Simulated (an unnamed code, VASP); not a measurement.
# TaZn2 (Zn-Ta-Zn stack, (100) layers): VASP beside the unnamed code

Aim: how closely do two programs agree when they are given the same cell, functional and k mesh? The structure shown is the start of the unnamed-code relaxation below; VASP solves that cell, so the two are compared at the walk's first step.

Method: plane waves, with VASP 6.6.1 beside it; LDA, in the unnamed code.

**1. The starting structure**

The cell holds 3 atoms: 2 Zn and 1 Ta. Its edges and angles: a = 2.949 Å, b = 2.949 Å, c = 32.141 Å, α = 90.0°, β = 90.0°, γ = 90.0°. It derives from TaZn2. Vacuum lies along c. The height across the vacuum is the one that the program set for its solve, not the one typed.

**2. The unnamed code: relaxation, LDA**

The unnamed code runs on its default PAW (the set named soft_2) files.

The two programs are compared at the cell with which this relaxation starts, whose forces are those of its first step.

The input, input.yaml:

```yaml
crystal:
  lattice:
    - [2.94887, 0.0, 0.0]
    - [0.0, 2.94887, 0.0]
    - [0.0, 0.0, 15.17034]
  atoms:
    - { symbol: Zn, position: [0.0, 0.0, 0.36254959] }
    - { symbol: Ta, position: [0.5, 0.5, 0.5] }
    - { symbol: Zn, position: [0.0, 0.0, 0.63745041] }
  periodic: [true, true, false]
kpoints:
  mp_grid: { grid: [6, 6, 1] }
hamiltonian:
  xc: lda
scf:
  occupations: { method: gaussian, width: 0.1 }
output:
  forces: true
  stress: true
  eigenvalues: true
relax:
  adjacent_minimum: "off"
  f_tol: 0.05
  max_steps: 80
  cell: { stress_2d_tol: 0.02 }
```

Launch:

```bash
$ dft run input.yaml --threads 4 --pin off --max-ram 16384MiB --backend cpu --events-out ev --progress --plain --runs-dir out
```

Numbers of over 12 decimals in the logs are rounded to 6 here.

What it wrote:

```text
Warning: crystal.periodic: the lattice vector that does not repeat stood 0.000° off the slab's normal, 15.170 Å along it as the deck builds it. The run solves the slab on a vector along the normal, 32.141 Å long, with every atom where it was (on the deck's vector they left 11.00 Å outside them, and the widest stretch free of ions among them is 2.09 Å). A fractional position that the run reports is one of the run's ce [...]
The last accepted step is kept in <dir> (removed where the run ends without a failure and the disk answers)
crystal.periodic: the lattice vector that does not repeat stood 0.000° off the slab's normal, 15.170 Å along it as the deck builds it. The run solves the slab on a vector along the normal, 32.141 Å long, with every atom where it was (on the deck's vector they left 11.00 Å outside them, and the widest stretch free of ions among them is 2.09 Å). A fractional position that the run reports is one of the run's cell, which [...]
Engine: dft, aarch64-unknown-linux-gnu
Pseudopotentials: kind: paw
Pseudopotential: Zn, paw, valence charge 12, recommended cutoff 420 eV (normal), Zn.paw
Pseudopotential: Ta, paw, valence charge 13, recommended cutoff 420 eV (normal), Ta.paw
Functional definition: SPW92
  exchange = slater_x
  correlation = pw_c
Crystal: 3 atoms, lattice volume = 279.490 Å³
Basis set: ecut = 420 eV, 5335 PW (Γ)
Bands: 23, of which v1, the nominal top of the filled ones, is band 19 counted from 1 (18 counted from 0)
Symmetry: 16 space group operations
Space group: P4/mmm (ITA 123), of the structure as read, at distance tolerance 6.5e-5 Å
k-points: 10 of 36
Non-local potential: Zn, projectors of the file, l = 0: 2, l = 1: 2, l = 2: 3, l = 3: 1
Non-local potential: Ta, projectors of the file, l = 0: 3, l = 1: 2, l = 2: 2, l = 3: 1
PAW form: soft (Blöchl's): semilocal exchange-correlation on the pseudo side does not see the compensation charge
PAW frozen core: Zn, regenerated for the run's functional, and the local potential with it (the file was generated under x = pbe(κ = 0.804, μ = 0.219515), c = pbe(β = 0.066725))
PAW frozen core: Ta, regenerated for the run's functional, and the local potential with it (the file was generated under x = pbe(κ = 0.804, μ = 0.219515), c = pbe(β = 0.066725))
PAW one-centre angular grid: Zn, 590 points (default); XC on 64 Gauss nodes
PAW one-centre angular grid: Ta, 590 points (default); XC on 64 Gauss nodes
Initial density: superposition of atomic densities (neutral atoms: chi_scale 0, normalization atom), corrected by the library's trained network
Initial wavefunctions: pseudopotential atomic-orbital guess
Functional: x = slater, c = lda
SCF iter   1: F=—  HF=-16173.032116 eV  |F-HF|=—  |Δ(HF+E_count)|=         —  Δρ=3.01e-3  dr2=1.41e-1  ethr=1.77e-3  ⟨swp⟩=13.9  Hψ=1804  notcnv=0
[...]
Crystal: 3 atoms, lattice volume = 248.318 Å³
Basis set: ecut = 420 eV, 4943 PW (Γ)
iter 1 solved again at ethr=7.31e-6 eV; its pass at ethr=3.10e-3 eV (dr2=2.70e-3 eV) is discarded
SCF iter   1: F=—  HF=-16173.865385 eV  |F-HF|=—  |Δ(HF+E_count)|=         —  Δρ=4.59e-4  dr2=2.77e-3  ethr=7.31e-6  ⟨swp⟩=3.7  Hψ=1694  notcnv=0
preconditioner: auto → LDOS  [metal: Δε(μ)=0.067 eV  Ē_g=8.510 eV  σ=0.100 eV  W_gap=0.34  n_scr=20 (ndim 8)  ℏωp=12.7 eV  f_vac=0.760  D(μ)=2.13/eV (n_scr^D=12)  β→1.0]
SCF iter   2: F=—  HF=-16173.865233 eV  |F-HF|=—  |Δ(HF+E_count)|=   1.52e-4  Δρ=5.50e-4  dr2=6.02e-4  ethr=7.31e-6  ⟨swp⟩=2.3  Hψ=403  notcnv=0
SCF iter   3: F=—  HF=-16173.865048 eV  |F-HF|=—  |Δ(HF+E_count)|=   1.85e-4  Δρ=8.93e-5  dr2=1.66e-5  ethr=1.63e-6  ⟨swp⟩=3.0  Hψ=466  notcnv=0
SCF iter   4: F=—  HF=-16173.865044 eV  |F-HF|=—  |Δ(HF+E_count)|=   4.18e-6  Δρ=3.83e-5  dr2=1.43e-5  ethr=4.48e-8  ⟨swp⟩=3.5  Hψ=547  notcnv=0
SCF iter   5: F=—  HF=-16173.865045 eV  |F-HF|=—  |Δ(HF+E_count)|=   1.51e-6  Δρ=1.81e-5  dr2=3.31e-6  ethr=3.85e-8  ⟨swp⟩=1.0  Hψ=230  notcnv=0
SCF iter   6: F=-16173.865045 eV  HF=-16173.865045 eV  |F-HF|=1.49e-8  |Δ(HF+E_count)|=   3.71e-7  Δρ=3.62e-6  dr2=1.11e-7  ethr=8.11e-10  ⟨swp⟩=9.5  Hψ=1674  notcnv=0
SCF 5 converged in 6 iterations: F = -16173.865045 eV  dr2 = 1.11e-7
relax step   5: F+E_penalty+E_count = -16173.86504540 eV  Δ(F+E_penalty+E_count) = -1.108e-3 eV  max|allowed force component| = 5.792e-3 eV/Å  Δτ_max = 0.0024 Å  P = -0.042 N/m  Ω = 248.318 Å³  energy of the carried Pulay correction = +1.646e-3 eV  fix = [c, alpha, beta]  reactions: c -0.000 N/m  (6 SCF iters, dr2 threshold 3.00e-7 eV, accepted)
[...]
relax step   6: F+E_penalty+E_count = -16173.86505434 eV  Δ(F+E_penalty+E_count) = -8.942e-6 eV  max|allowed force component| = 2.192e-5 eV/Å  Δτ_max = 0.0006 Å  P = +0.001 N/m  Ω = 248.261 Å³  energy of the carried Pulay correction = +1.649e-3 eV  fix = [c, alpha, beta]  reactions: c +0.000 N/m  (6 SCF iters, dr2 threshold 2.18e-9 eV, accepted)
[...]
relax step   7: F+E_penalty+E_count = -16173.86378788 eV  Δ(F+E_penalty+E_count) = +1.266e-3 eV  max|allowed force component| = 3.100e-4 eV/Å  Δτ_max = 0.0000 Å  P = -0.016 N/m  Ω = 248.261 Å³  fix = [c, alpha, beta]  reactions: c -0.000 N/m  stress off target by 1.65e-2 N/m on what of the cell is left free  SCF on the basis re-selected at this cell (its energy is not comparable with the rows above)  (10 SCF iters)
basis re-selected at this cell: Δ(F+E_penalty+E_count) = +1.266e-3 eV, ΔP = -0.017 N/m vs the last step (what re-selecting the basis moved, of the pressure what is left beyond the Pulay correction that the steps carried, after the strain that the cell walked since its last selection, with what the two solves' SCF thresholds leave and, on support functions, any second-order correction that the steps lacked; it is no m [...]
SCF converged after 10 iterations
Free energy (F): -16173.863788 eV
Harris-Foulkes:  -16173.863788 eV  (|F-HF|=9.28e-11)
Internal energy: -16173.852616 eV  (E = F + TS)
E sigma→0 (E₀):  -16173.858202 eV
Entropy (-TS):   -0.011172 eV (-3.724 meV/atom)
Fermi energy:    -3.974150 eV
--- Per-component energies (eV) ---
  E_band       = -656.881265
  E_kinetic    = 632.156838
  E_local      = -103769.658724  (includes V_loc(G=0)·N_el)
  E_nonlocal   = 1247.691015
  E_hartree    = 51224.398139
  E_xc         = -489.271888
  E_vxc        = -312.677173  (∫ρ·V_xc dr)
  E_paw        = -11654.985389  (= ΣΔE_a)
  E_vpaw       = -903.188949  (= ΣTr[D̂ρ^β])
  E_aug_tail   = -0.000564  (compensation charges beyond the density's cutoff)
  E_ewald      = 46632.444774
  E_core_change = 3.373185  (= ΣΔE_core)
  E_smearing   = -0.011172  (= −TS)
  E_closure    = -0.000000  (closes the sum)
  Σ components = -16173.863788   (vs F -16173.863788, Δ=0.00e0)
--- Forces (eV/Å), atoms counted from 1 ---
  atom   1  Zn    -0.00000000    -0.00000000    -0.00030995
  atom   2  Ta    -0.00000000    -0.00000000     0.00000000
  atom   3  Zn     0.00000000     0.00000000     0.00030995
  max |Σ_I F_I| component: 1.65e-23 eV/Å
--- 2D stress c σ (N/m, compression-positive) ---
       -0.016462       0.000000       0.000000
        0.000000      -0.016462       0.000000
        0.000000       0.000000      -0.000000
  P = ½ c Tr σ = -0.0165 N/m
--- Band table (eV; the first three rows and the last of 10) ---
  k-point 0: bands = [... 15 lower, -10.1126, -7.5634, -6.1413, -3.4601, -3.4562, -0.9836, -0.9836, -0.1360]
  k-point 1: bands = [... 15 lower, -9.9014, -6.9817, -5.4991, -3.9724, -3.0612, -1.1624 (-1.1624°), -0.7452, 0.3711]
  k-point 2: bands = [... 15 lower, -9.0455, -5.9061, -4.9006, -4.5585, -2.6362, -1.3101, -1.1885, -0.2375]
  k-point 9: bands = [... 15 lower, -5.8313, -5.8313, -2.3567, -2.3567, -2.2576, -1.1732, 0.6493, 2.1194]
  ° read free of the cell's end (the report's vacuum.weakly_bound_levels)
--- Relaxed structure (6 steps of the walk, 6 accepted, 1 SCFs on fresh bases) ---
  F+E_penalty+E_count = -16173.86378788 eV   max|allowed force component| = 3.100e-4 eV/Å   (the final SCF, on the basis selected at the relaxed cell)
  cell:  # Å, volume = 248.2613 Å³
    - [2.779246, 0, 0]
    - [0, 2.779246, 0]
    - [0, 0, 32.140678]
  atoms:
    - { symbol: Zn, position: [0, 0, 0.178046] }
    - { symbol: Ta, position: [0.500000, 0.500000, 0.235999] }
    - { symbol: Zn, position: [0, 0, 0.293953] }
```

The job ended after 13 s (4 threads of Arm Neoverse V1, shared host; peak memory 0.54 GiB).

**3. VASP: single point, LDA, start cell**

The same cell, functional (in two slightly different forms), mesh and smearing now go to VASP, with its own data sets.

Lines of VASP's logs that name or quote its potential files are left out.

The input, INCAR:

```
SYSTEM = TaZn2
PREC = Accurate
ENCUT = 400
EDIFF = 1E-06
NELM = 120
ISMEAR = 0
SIGMA = 0.1
LREAL = .FALSE.
ALGO = Normal
GGA = PW92
NBANDS = 23
LASPH = .TRUE.
LORBIT = 11
LWAVE = .FALSE.
LCHARG = .FALSE.
ISIF = 2
LDIPOL = .TRUE.
IDIPOL = 3
DIPOL = 0.5 0.5 0.236
LVHAR = .TRUE.
GGA_COMPAT = .FALSE.
NELMDL = -8
KPAR = 2
```

The input, POSCAR:

```
TaZn2
1.0
    2.9488700000      0.0000000000      0.0000000000
    0.0000000000      2.9488700000      0.0000000000
    0.0000000000      0.0000000000     32.1406780000
Zn Ta
2 1
Direct
    0.0000000000      0.0000000000      0.1711227437
    0.0000000000      0.0000000000      0.3008753892
    0.5000000000      0.5000000000      0.2359990664
```

The input, KPOINTS:

```
Automatic mesh
0
Gamma
6 6 1
0 0 0
```

Potentials, in the order of the species: Zn and Ta_pv (LDA family, release 64).

Launch:

```bash
$ mpirun -np 2 vasp_std
```

What it wrote:

```text
[banner, memory and clock lines left out]
running    2 mpi-ranks, on    1 nodes
 distrk:  each k-point on    1 cores,    2 groups
 distr:  one band on    1 cores,    1 groups

 POSCAR found type information on POSCAR ZnTa
 POSCAR found :  2 types and       3 ions
|                                                                             |
|               ----> ADVICE to this user running VASP <----                  |
|                                                                             |
|     You enforced a specific xc type in the INCAR file but a different       |
|     [... a line on the potential file left out ...]
|     I HOPE YOU KNOW WHAT YOU ARE DOING!                                     |
|                                                                             |

 LDA part: xc-table for (Slater(with rela. corr.)+PW92), standard interpolation
 POSCAR, INCAR and KPOINTS ok, starting setup
 FFT: planning ... GRIDC
 FFT: planning ... GRID_SOFT
 FFT: planning ... GRID
 WAVECAR not read
 entering main loop
       N       E                     dE             d eps       ncg     rms          rms(c)
DAV:   1     0.153922910578E+03    0.15392E+03   -0.14572E+04   612   0.103E+03
DAV:   2    -0.624855817764E+01   -0.16017E+03   -0.15870E+03   544   0.267E+02
DAV:   3    -0.155415537142E+02   -0.92930E+01   -0.89441E+01   627   0.693E+01
DAV:   4    -0.157170338441E+02   -0.17548E+00   -0.17490E+00   564   0.804E+00
DAV:   5    -0.157209155118E+02   -0.38817E-02   -0.38807E-02   613   0.105E+00
DAV:   6    -0.157210480912E+02   -0.13258E-03   -0.13258E-03   579   0.172E-01
DAV:   7    -0.157210564728E+02   -0.83817E-05   -0.83817E-05   630   0.363E-02
DAV:   8    -0.157210569545E+02   -0.48170E-06   -0.48196E-06   456   0.638E-03    0.106E+01
DAV:   9    -0.147072617155E+02    0.10138E+01   -0.22190E+00   579   0.237E+01    0.551E+00
DAV:  10    -0.145116445415E+02    0.19562E+00   -0.11876E+00   531   0.965E+00    0.801E-01
DAV:  11    -0.144864663542E+02    0.25178E-01   -0.14282E-01   597   0.451E+00    0.489E-01
DAV:  12    -0.144840198492E+02    0.24465E-02   -0.16987E-02   532   0.111E+00    0.184E-01
DAV:  13    -0.144826771732E+02    0.13427E-02   -0.33567E-03   583   0.342E-01    0.660E-02
DAV:  14    -0.144828517156E+02   -0.17454E-03   -0.58559E-04   555   0.126E-01    0.487E-02
DAV:  15    -0.144832405037E+02   -0.38879E-03   -0.16682E-04   511   0.658E-02    0.201E-02
DAV:  16    -0.144834658891E+02   -0.22539E-03   -0.34717E-05   538   0.340E-02    0.128E-02
DAV:  17    -0.144839345406E+02   -0.46865E-03   -0.14786E-04   474   0.392E-02    0.107E-02
DAV:  18    -0.144840936859E+02   -0.15915E-03   -0.12983E-05   437   0.111E-02    0.374E-03
DAV:  19    -0.144841798466E+02   -0.86161E-04   -0.51375E-06   369   0.673E-03    0.315E-03
DAV:  20    -0.144842219833E+02   -0.42137E-04   -0.21489E-06   368   0.363E-03    0.101E-03
DAV:  21    -0.144842298055E+02   -0.78222E-05   -0.23126E-07   328   0.172E-03    0.380E-04
DAV:  22    -0.144842353583E+02   -0.55528E-05   -0.13545E-07   321   0.882E-04    0.180E-04
DAV:  23    -0.144842361558E+02   -0.79745E-06   -0.12315E-08   314   0.518E-04
   1 F= -.14484236E+02 E0= -.14480239E+02  d E =-.799441E-02
```

From OUTCAR (step 3):

```text
ion  position               nearest neighbor table
   1  0.000  0.000  0.171-   3 2.95   3 2.95   3 2.95   3 2.95
   2  0.000  0.000  0.301-   3 2.95   3 2.95   3 2.95   3 2.95
   3  0.500  0.500  0.236-   1 2.95   1 2.95   1 2.95   1 2.95   2 2.95   2 2.95   2 2.95   2 2.95

  LATTYP: Found a simple tetragonal cell.
 ALAT       =     2.9488700000
 C/A-ratio  =    10.8993200785

 Subroutine GETGRP returns: Found 16 space group operations
 (whereof  8 operations were pure point group operations)

The static configuration has the point symmetry C_4v.
 The point group associated with its full space group is D_4h.

 Found     10 irreducible k-points:

   k-points           NKPTS =     10   k-points in BZ     NKDIM =     10   number of bands    NBANDS=     23

   dimension x,y,z NGX =    20 NGY =   20 NGZ =  210
   dimension x,y,z NGXF=    40 NGYF=   40 NGZF=  420

   ENCUT  =  400.0 eV  29.40 Ry    5.42 a.u.   4.81  4.81 52.41*2*pi/ulx,y,z

   NELECT =      35.0000    total number of electrons

 k-points in reciprocal lattice and weights: Automatic mesh
   0.00000000  0.00000000  0.00000000       0.028
   0.16666667  0.00000000  0.00000000       0.111
   0.33333333  0.00000000  0.00000000       0.111
   0.50000000  0.00000000  0.00000000       0.056
   0.16666667  0.16666667  0.00000000       0.111
   0.33333333  0.16666667  0.00000000       0.222
   0.50000000  0.16666667  0.00000000       0.111
   0.33333333  0.33333333  0.00000000       0.111
   0.50000000  0.33333333  0.00000000       0.111
   0.50000000  0.50000000  0.00000000       0.028

 dipolmoment           0.000000      0.000000     -0.000003 electrons x Angstroem

 average (electrostatic) potential at core
       1 -42.9501       2 -42.9501       3 -45.8323

 E-fermi :  -2.5651

 k-point     1 :       0.0000    0.0000    0.0000
  band No.  band energies     occupation
    ...
     13      -9.2876      2.00000
     14      -9.2853      2.00000
     15      -8.3765      2.00000
     16      -5.9082      2.00000
     17      -4.3175      2.00000
     18      -2.2767      0.00005
     19      -2.2038      0.00000
     20      -0.1024      0.00000
     21      -0.1024      0.00000
     22       1.1371      0.00000
    ...

 k-point     2 :       0.1667    0.0000    0.0000
  band No.  band energies     occupation
    ...
     14      -9.3311      2.00000
     15      -8.0979      2.00000
     16      -5.3738      2.00000
     17      -3.8424      2.00000
     18      -2.5333      0.65318
     19      -1.9485      0.00000
     20      -0.1688      0.00000
     21       0.0635      0.00000
     22       1.0556      0.00000
     23       1.5700      0.00000

 k-point     3 :       0.3333    0.0000    0.0000
  band No.  band energies     occupation
    ...
     14      -8.0528      2.00000
     15      -7.1693      2.00000
     16      -4.3780      2.00000
     17      -3.2688      2.00000
     18      -3.1255      2.00000
     19      -1.6474      0.00000
     20      -0.3792      0.00000
     21      -0.2375      0.00000
     22       0.4135      0.00000
     23       1.4585      0.00000

  Total       -6.8742891     -6.8742891     -6.5305632      0.0000000     -0.0000000      0.0000000
  in kB      -39.4068834    -39.4068834    -37.4364735      0.0000000     -0.0000000      0.0000000
  external PRESSURE =     -38.7500801 kB  Pullay stress =       0.0000000 kB

  energy-cutoff  :      400.00
  volume of cell :      279.49
      direct lattice vectors                 reciprocal lattice vectors
     2.948870000  0.000000000  0.000000000     0.339112948  0.000000000  0.000000000
     0.000000000  2.948870000  0.000000000     0.000000000  0.339112948  0.000000000
     0.000000000  0.000000000 32.140678000     0.000000000  0.000000000  0.031113220

 POSITION                                       TOTAL-FORCE (eV/Angst)
 -----------------------------------------------------------------------------------
      0.00000      0.00000      5.50000        -0.000000      0.000000      1.536199
      0.00000      0.00000      9.67034         0.000000      0.000000     -1.536199
      1.47443      1.47443      7.58517        -0.000000      0.000000     -0.000000
 -----------------------------------------------------------------------------------
    total drift:                               -0.000000      0.000000     -0.000308

  FREE ENERGIE OF THE ION-ELECTRON SYSTEM (eV)
  ---------------------------------------------------
  free  energy   TOTEN  =       -14.4842361558 eV

  energy  without entropy=      -14.4762417441  energy(sigma->0) =      -14.48023895

 vacuum level on the upper side and lower side of the slab         1.372         1.372

 total charge
# of ion       s       p       d       tot
------------------------------------------
    1        0.606   0.345   9.725  10.676
    2        0.606   0.345   9.725  10.676
    3        0.337   6.095   2.289   8.720
--------------------------------------------------
tot          1.549   6.785  21.738  30.072

[... 3 further parts left out ...]
```

The run ends at a pressure of -3.88 GPa, with forces up to 1.5 eV/Å.

**4. Differences**

Known differences besides the potentials themselves: the unnamed code cuts the interaction across the vacuum, VASP repeats the sheet with a dipole correction (LDIPOL); the data sets hold 37 valence electrons in the unnamed code (on its default PAW (the set named soft_2) files) and 35 in VASP; the cutoff is 420 eV in the unnamed code and 400 eV in VASP; VASP's log shows a relativistic correction to its local exchange, the unnamed code's none. Total energies have different zeros and are not compared.

Forces (eV/Å; atoms numbered as in POSCAR):

| atom | unnamed code x, y, z | VASP x, y, z |
| --- | --- | --- |
| Zn1 | 0.000, 0.000, 1.553 | 0.000, 0.000, 1.536 |
| Zn2 | 0.000, 0.000, -1.553 | 0.000, 0.000, -1.536 |
| Ta3 | 0.000, 0.000, 0.000 | 0.000, 0.000, 0.000 |

The forces differ by 8.1 meV/Å r.m.s., which is 1.1 % of the r.m.s. force of 0.724 eV/Å (both taken over all components). Where the cell holds vacuum, a pressure given here is an average over it and none of the material.

**5. What came out**

```yaml
r_m_s_force_difference_single_point_lda_start_cell: 1.1 % of the r.m.s. force
```

**Reading.** The r.m.s. force difference is 1.1 % of the r.m.s. force (single point, LDA, start cell), within the 3 % picked in this series as the mark of a large difference. The data sets hold unlike numbers of valence electrons (37 in the unnamed code and 35 in VASP), so part of the differences may come from the potentials. How closely two codes agree says nothing of how well the functional describes the real material.

[Lines on the potential files, build, host, timing and source positions are cut from VASP's logs without a mark.]

[Logs are printed without paths, hosts, clocks, repeated set-up lines and the standing remarks that a program may print on its own settings, such as how far it seeks lower states.]

[Hosts, paths, dates, database ids (printed as entryN), source tags and the programs' standing remarks are cut or masked in the printed files.]

[VASP runs that did not converge can be left out without a line of their own.]
